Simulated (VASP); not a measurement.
# LuGaP2 (CuAu-ordered zincblende type (invented)) (P-4m2) in VASP: single point with PBEsol

Aim: the single point of LuGaP2 (CuAu-ordered zincblende type (invented)) with PBEsol.

Program: VASP 6.6.1. These are calculated values, not measurements. Logs are shortened: lines on timing, memory, paths and dates and some standing lists are left out, and cuts for length are marked.

## 1. The cell of the first run

The structure is tetragonal, space group P-4m2 (No. 115). Conventional cell: a = 4.034 Å, b = 4.034 Å, c = 6.034 Å, α = 90.00°, β = 90.00°, γ = 90.00°. Within 3.2 Å of Ga (site symmetry -4m2) lie 4 P at 2.42 Å. Lu (site symmetry -4m2) has 4 P at 2.63 Å within 3.5 Å. Within 3.2 Å of P (site symmetry 2mm) lie 2 Ga at 2.42 Å and 2 Lu at 2.63 Å.

## 2. Single point, PBEsol (strain hydro of +0.005, then relaxed in part)

Contents of INCAR:

```
ALGO = Normal ; EDIFF = 1E-7
ENCUT = 520 ; GGA = PS
ISIF = 2 ; ISMEAR = 0
LASPH = T ; LCHARG = F
LREAL = F ; LWAVE = F
NBANDS = 32 ; NELM = 60
PREC = Accurate ; SIGMA = 0.01
```

Contents of KPOINTS:

```
k-points
0
Gamma
  8 8 6
```

Contents of POSCAR:

```
LuGaP2
1.0
    4.0336208869      0.0000000000      0.0000000000
    0.0000000000      4.0336208869      0.0000000000
    0.0000000000      0.0000000000      6.0343664067
Ga Lu P
1 1 2
Direct
    0.0000000000      0.0000000000      0.0000000000
    0.5000000000      0.5000000000      0.5000000000
    0.0000000000      0.5000000000      0.2201789616
    0.5000000000      0.0000000000      0.7798210384
```

Potentials or basis: VASP PAW PBE potentials, release 64 (Ga_d, Lu, P).

Run with:

```console
$ cat potpaw_PBE.64/Ga_d/POTCAR potpaw_PBE.64/Lu/POTCAR potpaw_PBE.64/P/POTCAR > POTCAR
$ mpirun -np 1 vasp_std > vasp.out
```

OUTCAR:

```text
EDIFF = 1E-7
   ENCUT = 520
   GGA = PS
   ISIF = 2
   ISMEAR = 0
   LASPH = T
   LREAL = F
   NELM = 60
   PREC = Accurate

 ion  position               nearest neighbor table
   1  0.000  0.000  0.000-   3 2.42   4 2.42   3 2.42   4 2.42
   2  0.500  0.500  0.500-   3 2.63   4 2.63   4 2.63   3 2.63
   3  0.000  0.500  0.220-   1 2.42   1 2.42   2 2.63   2 2.63
   4  0.500  0.000  0.780-   1 2.42   1 2.42   2 2.63   2 2.63

  LATTYP: Found a simple tetragonal cell.
 ALAT       =     4.0336208869
 C/A-ratio  =     1.4960172450

  Lattice vectors:

 A1 = (   4.0336208869,   0.0000000000,   0.0000000000)
 A2 = (   0.0000000000,   4.0336208869,   0.0000000000)
 A3 = (   0.0000000000,   0.0000000000,   6.0343664067)

Analysis of symmetry for initial positions (statically):
=====================================================================
 Subroutine PRICEL returns:
 Original cell was already a primitive cell.

 Routine SETGRP: Setting up the symmetry group for a
 simple tetragonal supercell.

 Subroutine GETGRP returns: Found  8 space group operations
 (whereof  8 operations were pure point group operations)
 out of a pool of 16 trial point group operations.

The static configuration has the point symmetry D_2d.

Analysis of symmetry for dynamics (positions and initial velocities):
=====================================================================
 Subroutine PRICEL returns:
 Original cell was already a primitive cell.

 Routine SETGRP: Setting up the symmetry group for a
 simple tetragonal supercell.

 Subroutine GETGRP returns: Found  8 space group operations
 (whereof  8 operations were pure point group operations)
 out of a pool of 16 trial point group operations.

The dynamic configuration has the point symmetry D_2d.

 Subroutine INISYM returns: Found  8 space group operations
 (whereof  8 operations are pure point group operations),
 and found     1 'primitive' translations

----------------------------------------------------------------------------------------

                                     Primitive cell

  volume of cell :      98.1797

  direct lattice vectors                    reciprocal lattice vectors
     4.033620887  0.000000000  0.000000000     0.247916209  0.000000000  0.000000000
     0.000000000  4.033620887  0.000000000     0.000000000  0.247916209  0.000000000
     0.000000000  0.000000000  6.034366407     0.000000000  0.000000000  0.165717481

  length of vectors
     4.033620887  4.033620887  6.034366407     0.247916209  0.247916209  0.165717481

  position of ions in fractional coordinates (direct lattice)
     0.000000000  0.000000000  0.000000000
     0.500000000  0.500000000  0.500000000
     0.000000000  0.500000000  0.220178962
     0.500000000  0.000000000  0.779821038

  ion indices of the primitive-cell ions
   primitive index   ion index
                 1           1
                 2           2
                 3           3
                 4           4

----------------------------------------------------------------------------------------

 KPOINTS: k-points

Automatic generation of k-mesh.
 Grid dimensions read from file:
 generate k-points for:    8    8    6

 Generating k-lattice:

  Cartesian coordinates                     Fractional coordinates (reciprocal lattice)
     0.030989526  0.000000000  0.000000000     0.125000000  0.000000000  0.000000000
     0.000000000  0.030989526  0.000000000     0.000000000  0.125000000  0.000000000
     0.000000000  0.000000000  0.027619580     0.000000000  0.000000000  0.166666667

  Length of vectors
     0.030989526  0.030989526  0.027619580

  Shift w.r.t. Gamma in fractional coordinates (k-lattice)
     0.000000000  0.000000000  0.000000000

 Subroutine IBZKPT returns following result:
 ===========================================

 Found     60 irreducible k-points:

 Following reciprocal coordinates:
            Coordinates               Weight
  0.000000  0.000000  0.000000      1.000000
  0.125000  0.000000  0.000000      4.000000
  0.250000  0.000000  0.000000      4.000000
  0.375000  0.000000  0.000000      4.000000
  0.500000  0.000000  0.000000      2.000000
  0.125000  0.125000  0.000000      4.000000
[... 16 lines left out ...]
  0.375000  0.125000  0.166667     16.000000
  0.500000  0.125000  0.166667      8.000000
 [... further k-points ...]
   k-points           NKPTS =     60   k-points in BZ     NKDIM =     60   number of bands    NBANDS=     32
   number of dos      NEDOS =    301   number of ions     NIONS =      4
   total plane-waves  NPLWV =  43200
   dimension x,y,z NGX =    30 NGY =   30 NGZ =   48
   dimension x,y,z NGXF=    60 NGYF=   60 NGZF=   96
   ions per type =               1   1   2
   NGX,Y,Z   is equivalent  to a cutoff of  12.36, 12.36, 13.22 a.u.
   NGXF,Y,Z  is equivalent  to a cutoff of  24.73, 24.73, 26.45 a.u.
 SYSTEM =  unknown system
   PREC   = accura    normal or accurate (medium, high low for compatibility)
   ISTART =      0    job   : 0-new  1-cont  2-samecut
   ICHARG =      2    charge: 1-file 2-atom 10-const
   ISPIN  =      1    spin polarized calculation?
   LNONCOLLINEAR =      F non collinear calculations
   LSORBIT =      F    spin-orbit coupling
   LASPH  =      T    aspherical Exc in radial PAW
   ENCUT  =  520.0 eV  38.22 Ry    6.18 a.u.   7.50  7.50 11.22*2*pi/ulx,y,z
   NELM   =     60;   NELMIN=  2; NELMDL= -5     # of ELM steps
   EDIFF  = 0.1E-06   stopping-criterion for ELM
   LREAL  =      F    real-space projection
   EDIFFG = 0.1E-05   stopping-criterion for IOM
   NSW    =      0    number of steps for IOM
   IBRION =     -1    ionic relax: 0-MD 1-quasi-New 2-CG
   NFREE  =      0    steps in history (QN), initial steepest desc. (CG)
   ISIF   =      2    stress and relaxation
   ISYM   =      2    0-nonsym 1-usesym 2-fastsym
   POTIM  = 0.5000    time-step for ionic-motion
   TEBEG  =    0.0;   TEEND  =   0.0 temperature during run
   PSTRESS=    0.0 pullay stress
   NELECT =      48.0000    total number of electrons
   NUPDOWN=      -1.0000    fix difference up-down
   EMIN   =  10.00;   EMAX   =-10.00  energy-range for DOS
   EFERMI =   0.00;   METHOD = LEGACY
   ISMEAR =     0;   SIGMA  =   0.01  broadening in eV -4-tet -1-fermi 0-gaus
   EFERMI_NEDOS =   21; number of points for ismear=-14 and -15
   IALGO  =     38    algorithm
   IMIX   =      4    mixing-type and parameters
     AMIX     =   0.40;   BMIX     =  1.00
     AMIX_MAG =   1.60;   BMIX_MAG =  1.00
  volume/ion in A,a.u.               =      24.54       165.64
  Fermi-wavevector in a.u.,A,eV,Ry     =   1.289678  2.437138 22.630154  1.663269
  Thomas-Fermi vector in A             =   2.421556
   LORBIT       =      0    0 simple, 1 ext, 2 COOP (PROOUT), +10 PAW based schemes
   GGA     = PS    functional components
   LHFCALC =     F    Hartree Fock is set to
   AEXX    =    0.0000 exact exchange contribution
   IVDW    =     0    specifies the selected vdW correction
   LEPSILON=     F    determine dielectric tensor
   LRPA    =     F    only Hartree local field effects (RPA)
 non-spin polarized calculation
 Gauss-broadening in eV      SIGMA  =   0.01
  energy-cutoff  :      520.00
  volume of cell :       98.18
 maximum number of plane-waves:      2695
 NGX is ok and might be reduce to    30
   NGX = 15   NGY = 15   NGZ = 23

 number of electron      48.0000031 magnetization

 Free energy of the ion-electron system (eV)
  ---------------------------------------------------
  ext. energy  EPLUGINS =         0.00000000
  ---------------------------------------------------
  free energy    TOTEN  =       -21.97781855 eV

  energy without entropy =      -21.97781855  energy(sigma->0) =      -21.97781855

 E-fermi :   2.7655     XC(G=0):  -9.6337

 val. band max:        2.7244657688   @ k =   0.0000   0.0000   0.5000
 cond. band min:       2.9731132452   @ k =   0.5000   0.5000   0.0000
 fundamental gap:      0.2486474764
 Fermi energy:         2.7654903365

 k-point     1 :       0.0000    0.0000    0.0000
  band No.  band energies     occupation
      1     -52.8244      2.00000
      2     -23.5563      2.00000
      3     -23.5563      2.00000
      4     -23.4491      2.00000
      5     -11.6996      2.00000
      6     -11.6458      2.00000
[... 24 lines left out ...]
     31       8.6029      0.00000
     32       8.6029      0.00000

 k-point     2 :       0.1250    0.0000    0.0000
  band No.  band energies     occupation
      1     -52.8242      2.00000
      2     -23.5663      2.00000
      3     -23.5557      2.00000
      4     -23.4475      2.00000
      5     -11.6964      2.00000
      6     -11.6495      2.00000
[... 24 lines left out ...]
     31       8.5590      0.00000
     32       8.7481      0.00000

 k-point     3 :       0.2500    0.0000    0.0000
  band No.  band energies     occupation
      1     -52.8238      2.00000
      2     -23.5902      2.00000
      3     -23.5540      2.00000
      4     -23.4440      2.00000
      5     -11.6898      2.00000
      6     -11.6577      2.00000
[... 24 lines left out ...]
     31       8.2315      0.00000
     32       8.7811      0.00000

 k-point     4 :       0.3750    0.0000    0.0000
  band No.  band energies     occupation
      1     -52.8234      2.00000
      2     -23.6138      2.00000
      3     -23.5524      2.00000
      4     -23.4406      2.00000
      5     -11.6859      2.00000
      6     -11.6636      2.00000
[... 24 lines left out ...]
     31       8.5219      0.00000
     32       8.5547      0.00000

 k-point     5 :       0.5000    0.0000    0.0000
  band No.  band energies     occupation
      1     -52.8232      2.00000
      2     -23.6235      2.00000
      3     -23.5518      2.00000
      4     -23.4392      2.00000
      5     -11.6858      2.00000
      6     -11.6648      2.00000
[... 584 lines left out ...]
     31       8.0620      0.00000
     32       8.6450      0.00000

 k-point    22 :       0.2500    0.1250    0.1667
  band No.  band energies     occupation
      1     -52.8236      2.00000
      2     -23.5895      2.00000
      3     -23.5640      2.00000
      4     -23.4426      2.00000
      5     -11.6880      2.00000
      6     -11.6597      2.00000
[... 24 lines left out ...]
     31       8.0565      0.00000
     32       9.0412      0.00000

 k-point    23 :       0.3750    0.1250    0.1667
  band No.  band energies     occupation
      1     -52.8232      2.00000
      2     -23.6130      2.00000
      3     -23.5623      2.00000
      4     -23.4392      2.00000
      5     -11.6854      2.00000
      6     -11.6650      2.00000
[... 24 lines left out ...]
     31       8.4464      0.00000
     32       9.2317      0.00000

 k-point    24 :       0.5000    0.1250    0.1667
  band No.  band energies     occupation
      1     -52.8231      2.00000
      2     -23.6227      2.00000
      3     -23.5616      2.00000
      4     -23.4378      2.00000
      5     -11.6858      2.00000
      6     -11.6661      2.00000
[... 24 lines left out ...]
     31       8.5690      0.00000
     32       9.0706      0.00000

 [... further k-points ...]
[... 5 lines left out ...]
  --------------------------------------------------------------------------------------
  -------------------------------------------------------------------------------------
  Total       -0.5130330     -0.5130330     -0.5948612      0.0000000      0.0000000      0.0000000
  in kB       -8.3720939     -8.3720939     -9.7074323      0.0000000      0.0000000      0.0000000
  external PRESSURE =      -8.8172067 kB  Pullay stress =       0.0000000 kB

 VOLUME and BASIS-vectors are now :
 -----------------------------------------------------------------------------
  energy-cutoff  :      520.00
  volume of cell :       98.18
      direct lattice vectors                 reciprocal lattice vectors
     4.033620887  0.000000000  0.000000000     0.247916209  0.000000000  0.000000000
     0.000000000  4.033620887  0.000000000     0.000000000  0.247916209  0.000000000
     0.000000000  0.000000000  6.034366407     0.000000000  0.000000000  0.165717481

 POSITION                                       TOTAL-FORCE (eV/Angst)
 -----------------------------------------------------------------------------------
      0.00000      0.00000      0.00000        -0.000000      0.000000      0.000000
      2.01681      2.01681      3.01718         0.000000     -0.000000      0.000000
      0.00000      2.01681      1.32864        -0.000000      0.000000     -0.029747
      2.01681      0.00000      4.70573        -0.000000      0.000000      0.029747
 -----------------------------------------------------------------------------------
    total drift:                                0.000000      0.000000      0.000000

  FREE ENERGIE OF THE ION-ELECTRON SYSTEM (eV)
  ---------------------------------------------------
  free  energy   TOTEN  =       -21.9778185518 eV

  energy  without entropy=      -21.9778185518  energy(sigma->0) =      -21.97781855
```

Wall time 3.7 min (1 thread of AMD EPYC 7R43 (Zen 3), shared host); peak memory 0.3 GiB.

What came out:

| Item | Value |
| --- | --- |
| Free energy | -21.9778 eV |
| Pressure | -0.9 GPa |
| Largest force | 0.030 eV/Å |
| Band gap on the k mesh | 0.25 eV (least direct gap 0.64 eV) |

Forces in eV/Å, atoms in the order of the input:
```
Ga   0.000  0.000  0.000
Lu   0.000  0.000  0.000
P    0.000  0.000 -0.030
P    0.000  0.000  0.030
```

Levels at points of the mesh, in eV from the valence-band top:
```csv
k point,band 21,band 22,band 23,band 24,band 25,band 26,band 27,band 28
"(0.00, 0.00, 0.00)",-1.60,-0.99,-0.62,-0.62,0.47,1.33,3.36,4.18
"(0.50, 0.00, 0.00)",-1.96,-1.62,-1.23,-0.44,2.30,2.45,3.29,3.46
"(0.50, 0.50, 0.00)",-2.35,-1.90,-1.90,-0.39,0.25,1.82,1.82,4.35
"(0.00, 0.00, 0.50)",-1.92,-1.92,0.00,0.00,2.05,2.31,2.78,2.96
"(0.50, 0.00, 0.50)",-1.17,-1.13,-0.86,-0.52,1.27,2.62,3.22,4.31
"(0.50, 0.50, 0.50)",-2.01,-1.89,-1.89,-1.68,2.08,2.08,2.74,4.29
```

Caveat: the cell differs from its parent crystal (strain hydro of +0.005, then relaxed in part); the PAW data sets were made with another functional, which shifts forces and pressure a little; spin-orbit coupling is left out, which moves the levels of the heavy elements. A k mesh can miss the band edges.
